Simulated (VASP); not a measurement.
A 63-atom supercell of SiC (zinc blende) holds C vacancy in charge state +1. It is relaxed twice with PBE, for total moments of 1 and 3 μB. The energies are then computed at these fixed geometries, with the moment held, with HSE06 screened hybrid, VASP's PBE PAW potentials (set 64) (plane waves; VASP 6.6.1). Run with PREC = Normal, LREAL = Auto, ISYM = 0, NELECT = 251.0, EDIFF = 1E-5, 400 eV cut-off, 1×1×1 Γ-centred mesh, Gaussian smearing of 0.050 eV, potentials Si C.

The cell is charged, with a uniform compensating background. The supercell is sampled at Γ alone, which is coarse: total energies, pressure and levels can be off, energies of defects by several tenths of an eV.

### Question
Which spin state lies lower, and by how much?

### Answer
The state with 1 μB lies lower, by 2.13 eV.

The cell is a supercell with a defect, built from SiC (zinc blende). The cell's shape and the atoms' positions come from PBE, not from HSE06.
